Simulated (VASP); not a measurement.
Data:

```
CELL_PARAMETERS angstrom
      0.00000     2.95547     2.95547
      2.95547     0.00000     2.95547
      2.95547     2.95547     0.00000
ATOMIC_POSITIONS crystal
  Sn 0.00000 0.00000 0.00000
  Sn 0.25000 0.25000 0.25000
```

Method: PBE GGA, VASP's PBE PAW potentials (set 64) (plane waves; VASP). Settings: 500 eV cut-off, 8×8×8 Γ-centred mesh, Gaussian smearing of 0.050 eV, potentials Sn_d.

Energy and stress use the plane-wave basis of the starting cell.

**Question.** The ions, cell shape and volume at an external pressure of 45.0 GPa are relaxed. Predict the relaxed structure.

**Answer.** 
```
CELL_PARAMETERS angstrom
      0.00000     2.87571     2.87571
      2.87571     0.00000     2.87571
      2.87571     2.87571     0.00000
ATOMIC_POSITIONS crystal
  Sn 0.00000 0.00000 0.00000
  Sn 0.25000 0.25000 0.25000
```
Space group Fd-3m (227), at a tolerance of 0.03 Å.

**Question.** How do energy and volume change from the first to the last step?

**Answer.** The energy (σ→0) changes by +469.5 meV/atom and the volume by -7.9 %, in 5 ionic steps.

The compound is Sn in the diamond structure, grey tin, stable below 13 °C at ambient pressure. This run relaxes it under an external pressure of 45 GPa, where real tin takes denser metallic structures, so the compressed diamond cell is hypothetical. Symmetry was kept, so distortions that lower it aren't found.
